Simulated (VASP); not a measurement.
Computed with PBE GGA, VASP's PBE PAW potentials (set 64) (plane waves; VASP).

VASP ran on this input.

### INCAR
```
ALGO = Fast
EDIFF = 1E-6
ENCUT = 400
GGA = PE
ISMEAR = 0
ISPIN = 2
ISYM = 0
LASPH = T
LCHARG = F
LHYPERFINE = T
LMAXMIX = 4
LORBIT = 11
LREAL = Auto
LWAVE = T
MAGMOM = 72*0.0139
NELECT = 289.0
NELM = 100
NELMIN = 4
NUPDOWN = 1
PREC = Normal
SIGMA = 0.05
SYSTEM = Ga37N35
```

### POSCAR
```
Ga37N35
1
    4.8683178924    -8.4321738171     0.0000000000
    4.8683178924     8.4321738171     0.0000000000
    0.0000000000     0.0000000000    10.5562839808
Ga N
37 35
Direct
  0.2253519451   0.1124950699   0.2487820285
  0.1096816630   0.2215789626   0.0026348689
  0.2176765406   0.1097390687   0.7527386265
  0.1104237718   0.2223438844   0.4985834960
  0.2249441301   0.4462622697   0.2492135912
  0.1115419563   0.5560172221   0.0023979840
  0.2179345625   0.4431406591   0.7527993836
  0.1130961466   0.5580939159   0.5003661317
  0.2225310165   0.7779823766   0.2498835922
  0.1114097002   0.8891413049   0.0025184767
  0.2232312909   0.7791594949   0.7511024771
  0.1116515683   0.8883747429   0.4999408827
  0.5538928030   0.1127767817   0.2488708325
  0.4433792896   0.2199774844   0.9903181501
  0.5589185104   0.1098568479   0.7525549669
  0.4311028104   0.1972571795   0.5146774753
  0.5561464855   0.4452198996   0.2214307365
  0.4428330483   0.5574023596   0.9901357543
  0.5584619359   0.4472442459   0.4321918378
  0.5576474994   0.4473148530   0.7425808422
  0.4258226507   0.5592817849   0.5108919007
  0.5533509752   0.7741449331   0.2494471608
  0.4447743973   0.8892253861   0.0025010590
  0.5573634706   0.7826699163   0.7519489573
  0.4442313076   0.8886102294   0.4998697791
  0.8882896015   0.1101150598   0.2524202882
  0.7786686286   0.2217197034   0.0026746114
  0.8888572835   0.1110761789   0.7496062060
  0.7788402370   0.2232144972   0.4985233233
  0.8885140270   0.4465616624   0.2493779590
  0.7816859004   0.5575442606   0.9901745538
  0.8929663813   0.4433423176   0.7528537093
  0.8018930602   0.5609271785   0.5111671036
  0.8878881071   0.7742547140   0.2494906794
  0.7782532204   0.8897438835   0.0025445664
  0.8927571185   0.7830029055   0.7521796680
  0.7760016799   0.8847520585   0.4992935857
  0.2172265105   0.1063339863   0.4373080299
  0.1108660673   0.2219724754   0.1906463052
  0.2179747692   0.1095504415   0.9387011462
  0.1106677490   0.2226553374   0.6870968870
  0.2112315598   0.4425513628   0.4364334477
  0.1116601798   0.5561673012   0.1889458118
  0.2174516098   0.4416216955   0.9387465984
  0.1128519660   0.5578803057   0.6885821442
  0.2234953584   0.7792909540   0.4379828542
  0.1114167763   0.8892273809   0.1895812822
  0.2227558182   0.7783991728   0.9392077027
  0.1128905042   0.8902311859   0.6879652290
  0.5555740003   0.1071682139   0.4375875438
  0.4403859551   0.2142445390   0.1748073095
  0.5583784507   0.1096455630   0.9386144114
  0.4412760177   0.2158669132   0.7005455706
  0.4398184415   0.5598199337   0.1741579951
  0.5562192648   0.4452575811   0.9333148555
  0.4401350455   0.5603591174   0.6998516942
  0.5536908869   0.7804295988   0.4381057699
  0.4450162904   0.8893942684   0.1897561409
  0.5582565601   0.7827721189   0.9382635659
  0.4446404475   0.8901876664   0.6879255303
  0.8869890219   0.1077971217   0.4396753527
  0.7778107433   0.2222135745   0.1906886136
  0.8887585906   0.1108709701   0.9387423550
  0.7788799449   0.2228633359   0.6870686425
  0.8995535563   0.4433611808   0.4365670693
  0.7872058958   0.5600504470   0.1740617671
  0.8913115224   0.4417125206   0.9387911274
  0.7882958824   0.5608440403   0.7004402604
  0.8947842759   0.7815637127   0.4379598945
  0.7773245654   0.8878238685   0.1906708584
  0.8914592746   0.7829362204   0.9384192082
  0.7781157766   0.8891306015   0.6874457798
```

### KPOINTS
```
Automatic mesh
0
Gamma
1 1 1
0 0 0
```

POTCAR, in this order: Ga N (PBE.64 set). Program: vasp_gam. Read from the step before: WAVECAR.

The resulting files:

### OSZICAR
```
       N       E                     dE             d eps       ncg     rms          rms(c)
DAV:   1    -0.407963248187E+03   -0.40796E+03   -0.26854E-05   890   0.140E-02    0.411E-03
RMM:   2    -0.407963247620E+03    0.56755E-06   -0.48446E-06   693   0.544E-03    0.240E-03
RMM:   3    -0.407963247380E+03    0.24025E-06   -0.24020E-06   585   0.264E-03    0.106E-03
RMM:   4    -0.407963247409E+03   -0.29544E-07   -0.43023E-07   495   0.122E-03
   1 F= -.40796325E+03 E0= -.40796323E+03  d E =-.259083E-04  mag=     1.0000
```

### OUTCAR
```
------------------------ aborting loop because EDIFF is reached ----------------------------------------
  FORCE on cell =-STRESS in cart. coord.  units (eV):
  Direction    XX          YY          ZZ          XY          YZ          ZX
  --------------------------------------------------------------------------------------
  Total       46.6254830     49.7217979     47.1263352     -3.5537648     -0.0253835      0.1929378
  in kB       86.1934742     91.9174287     87.1193668     -6.5696120     -0.0469247      0.3566715
  external PRESSURE =      88.4100899 kB  Pullay stress =       0.0000000 kB
  volume of cell :      866.68
      direct lattice vectors                 reciprocal lattice vectors
     4.868317892 -8.432173817  0.000000000     0.102704879 -0.059296690  0.000000000
     4.868317892  8.432173817  0.000000000     0.102704879  0.059296690  0.000000000
     0.000000000  0.000000000 10.556283981     0.000000000  0.000000000  0.094730305
 POSITION                                       TOTAL-FORCE (eV/Angst)
 -----------------------------------------------------------------------------------
      1.64475     -0.95163      2.62621         0.014522     -0.005857      0.002104
      1.61268      0.94354      0.02781         0.002606     -0.001861      0.012176
      1.59396     -0.91015      7.94612         0.013060     -0.007608      0.001599
      1.62002      0.94373      5.26319         0.014031     -0.000561      0.003665
      3.26765      1.86619      2.63077         0.005026      0.007338      0.003674
      3.24989      3.74789      0.02531        -0.004016      0.002980     -0.005270
      3.21832      1.89898      7.94676         0.002090     -0.002671     -0.003882
      3.26757      3.75230      5.28201        -0.000268      0.002673      0.009834
      4.87082      4.68366      2.63784         0.005997     -0.001709     -0.006382
      4.87100      6.55797      0.02659        -0.003772      0.009565     -0.020406
      4.87996      4.68768      7.92885        -0.001670     -0.005675     -0.004783
      4.86845      6.54946      5.27752        -0.012828      0.008916      0.009837
      3.24556     -3.71957      2.62715         0.000271     -0.000719      0.001666
      3.22943     -1.88376     10.45408         0.009466      0.003174     -0.004817
      3.25581     -3.78657      7.94418        -0.003371      0.007278      0.007172
      3.05906     -1.97183      5.43308        -0.000747      0.003993     -0.002672
      4.87497     -0.93535      2.33749        -0.005021      0.020491      0.006300
      4.86946      0.96607     10.45215         0.007892     -0.004157     -0.000993
      4.89610     -0.93781      4.56234         0.004153      0.021190     -0.007385
      4.89248     -0.93034      7.83889         0.003318      0.004807      0.006201
      4.79580      1.12535      5.39312         0.004737      0.009547     -0.000930
      6.46267      1.86177      2.63324        -0.006254     -0.005008     -0.001700
      6.49434      3.74769      0.02640         0.007419     -0.009587     -0.013508
      6.52371      1.89982      7.93779        -0.005460     -0.005293     -0.005775
      6.48870      3.74708      5.27677        -0.001327     -0.009820      0.007848
      4.86055     -6.56170      2.66462         0.005325      0.002923     -0.013645
      4.87021     -4.69629      0.02823        -0.001090      0.003023      0.003747
      4.86799     -6.55839      7.91306        -0.008648     -0.007558      0.000533
      4.87832     -4.68513      5.26255        -0.008218     -0.003796      0.014760
      6.49957     -3.72662      2.63250         0.004027     -0.000970     -0.001095
      6.51980     -1.89000     10.45256         0.007124     -0.003079     -0.012550
      6.50558     -3.79131      7.94734         0.000304      0.008275      0.008736
      6.63464     -2.03187      5.39603        -0.011130     -0.008085     -0.010608
      8.09184     -0.95818      2.63369        -0.002047     -0.001749     -0.003149
      8.12034      0.94011      0.02686        -0.001076     -0.004638     -0.009244
      8.15813     -0.92547      7.94022        -0.008592      0.002118      0.000937
      8.08508      0.91700      5.27068        -0.004423      0.001420      0.000373
      1.57520     -0.93507      4.61635         0.003146     -0.002574      0.006037
      1.62036      0.93687      2.01252        -0.002053     -0.000233     -0.005783
      1.59450     -0.91425      9.90920         0.010113      0.002607     -0.004304
      1.62272      0.94430      7.25319        -0.003848     -0.003409      0.002240
      3.18282      1.95053      4.60712        -0.022345      0.008455     -0.000528
      3.25120      3.74816      1.99457         0.005206     -0.001549     -0.008821
      3.20858      1.89024      9.90968         0.000504     -0.010979     -0.004862
      3.26534      3.75256      7.26887        -0.005344      0.000132      0.001646
      4.88188      4.68657      4.62347        -0.002050      0.007856     -0.003161
      4.87145      6.55863      2.00127         0.003375      0.001482     -0.005670
      4.87394      4.68528      9.91454         0.000468      0.005144     -0.002939
      4.88352      6.55467      7.26236        -0.002834     -0.000555      0.013381
      3.22644     -3.78104      4.61930         0.000365     -0.003226      0.000959
      3.18695     -1.90686      1.84532         0.005168     -0.000171      0.001063
      3.25215     -3.78379      9.90828         0.008628      0.006481     -0.005429
      3.19918     -1.90069      7.39516         0.008723     -0.001153      0.013655
      4.86656      1.01187      1.83846         0.003807     -0.000841     -0.000133
      4.87551     -0.93565      9.85234        -0.006829      0.003872      0.007728
      4.87072      1.01375      7.38783        -0.007968     -0.005333      0.010353
      6.49492      1.91190      4.62477        -0.004371      0.000306     -0.004244
      6.49633      3.74707      2.00312         0.000904      0.003467     -0.020694
      6.52855      1.89315      9.90458        -0.003826     -0.011196     -0.001097
      6.49837      3.75693      7.26194         0.001870     -0.002862      0.006380
      4.84294     -6.57028      4.64134        -0.007346      0.005232      0.004422
      4.86844     -4.68489      2.01296        -0.000800     -0.004649      0.003067
      4.86651     -6.55928      9.90963        -0.006253     -0.002131      0.000059
      4.87680     -4.68843      7.25289         0.000976     -0.001749     -0.000316
      6.53774     -3.84669      4.60853        -0.003191     -0.010294      0.006398
      6.55887     -1.91541      1.83745         0.003082     -0.003252      0.005078
      6.48958     -3.79110      9.91015        -0.006305      0.006739      0.000052
      6.56804     -1.91791      7.39405        -0.003309     -0.005848     -0.001520
      8.16099     -0.95470      4.62323         0.005426     -0.000152      0.001177
      8.10647      0.93175      2.01278         0.003840     -0.002224      0.004157
      8.15149     -0.91509      9.90622         0.000744     -0.002535      0.000680
      8.11669      0.93610      7.25687         0.000914     -0.004173      0.008598
 -----------------------------------------------------------------------------------
    total drift:                                0.052423      0.024517     -0.121906
  FREE ENERGIE OF THE ION-ELECTRON SYSTEM (eV)
  ---------------------------------------------------
  free  energy   TOTEN  =      -407.9632474092 eV

  energy  without entropy=     -407.9632215008  energy(sigma->0) =     -407.96323445

 total charge

# of ion       s       p       d       tot
------------------------------------------
    1        1.007   1.348   0.358   2.712
    2        1.010   1.370   0.366   2.746
    3        1.014   1.399   0.379   2.792
    4        1.005   1.350   0.359   2.714
    5        1.006   1.347   0.358   2.711
    6        1.012   1.376   0.368   2.755
    7        1.014   1.403   0.381   2.799
    8        1.020   1.453   0.408   2.881
    9        1.011   1.367   0.364   2.741
   10        1.011   1.372   0.367   2.750
   11        1.009   1.359   0.362   2.729
   12        1.017   1.421   0.389   2.827
...
```
(Selected blocks of OUTCAR.)

At this cut-off the stress carries a Pulay error, which pulls relaxed volumes low. The cell is charged, with a uniform compensating background, so its total energy and pressure depend on where the average potential is set to zero: the large pressure printed here is no measure of how compressed the crystal is. The supercell is sampled at Γ alone, which is coarse: total energies, pressure and levels can be off, energies of defects by several tenths of an eV.

The cell is a supercell with a defect, built from GaN (wurtzite): Ga_N, charge -3.
